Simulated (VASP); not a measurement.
Level of theory: HSEsol screened hybrid, VASP's PBE PAW potentials (set 64) (plane waves; VASP).

VASP ran on this input.

File POSCAR:
```
CsCl
1
    4.2098955684     0.0000000000     0.0000000000
    0.0000000000     4.2098955684     0.0000000000
    0.0000000000     0.0000000000     4.2098955684
Cs Cl
1 1
Direct
  0.0000000000   0.0000000000   0.0000000000
  0.5000000000   0.5000000000   0.5000000000
```

KPOINTS_OPT:
```
named points and PBE's band edges
6
Reciprocal
  0.000000   0.000000   0.000000 1 ! GAMMA
  0.500000   0.500000   0.500000 1 ! R
  0.500000   0.500000   0.000000 1 ! M
  0.000000   0.500000   0.000000 1 ! X
  0.035710   0.035710   0.035710 1 ! near an edge
  0.000000   0.035710   0.000000 1 ! near an edge
```

KPOINTS:
```
Automatic mesh
0
Gamma
6 6 6
0 0 0
```

### INCAR
```
! general
SYSTEM    =  CsCl
PREC      =  Accurate
ENCUT     =  520
LREAL     =  .FALSE.
LASPH     =  .TRUE.   ! aspherical one-centre terms
ISYM      =  3

! electronic loop
EDIFF     =  1E-6
NELM      =  60   ! most electronic steps
ALGO      =  Normal   ! blocked Davidson
LMAXMIX   =  4

! smearing
ISMEAR    =  0
SIGMA     =  0.05

! functional
GGA       =  PS
LHFCALC   =  .TRUE.
AEXX      =  0.25
HFSCREEN  =  0.2   ! 1/Angstrom
PRECFOCK  =  Fast

! ions
ISIF      =  2

! output
LWAVE     =  .FALSE.
LCHARG    =  .FALSE.
```

POTCAR, in this order: Cs_sv Cl (PBE.64 set). Program: vasp_std. Read from the step before: WAVECAR.

Unless said otherwise, spin-orbit coupling is left out, though it shifts the bands of the heavy elements here.

Question: What does the run give for the energy per atom (σ→0), pressure, band gap (over the mesh, the named points and PBE's band edges)?

Answer: 
```yaml
energy per atom (σ→0): -3.926 eV/atom
band gap (over the mesh, the named points and PBE's band edges): 6.13 eV
pressure: -1.45 GPa
```

### OSZICAR
```
...
DAV:   3    -0.785120791952E+01    0.52547E-03   -0.75916E-04   576   0.196E-01    0.371E-01
DAV:   4    -0.785106540445E+01    0.14252E-03   -0.19198E-04   576   0.963E-02    0.217E-01
DAV:   5    -0.785102014207E+01    0.45262E-04   -0.46365E-05   552   0.480E-02    0.127E-01
DAV:   6    -0.785100749380E+01    0.12648E-04   -0.11798E-05   572   0.263E-02    0.752E-02
DAV:   7    -0.785100383094E+01    0.36629E-05   -0.28850E-06   548   0.142E-02    0.444E-02
DAV:   8    -0.785100286299E+01    0.96795E-06   -0.72939E-07   332   0.818E-03
   1 F= -.78510029E+01 E0= -.78510029E+01  d E =-.483436E-13
       N       E                     dE             ncg
```

The compound is CsCl in the CsCl type structure. It was relaxed first with PBE, not with HSEsol, which changed the volume by +7 %. The pressure is therefore HSEsol's at PBE's volume.
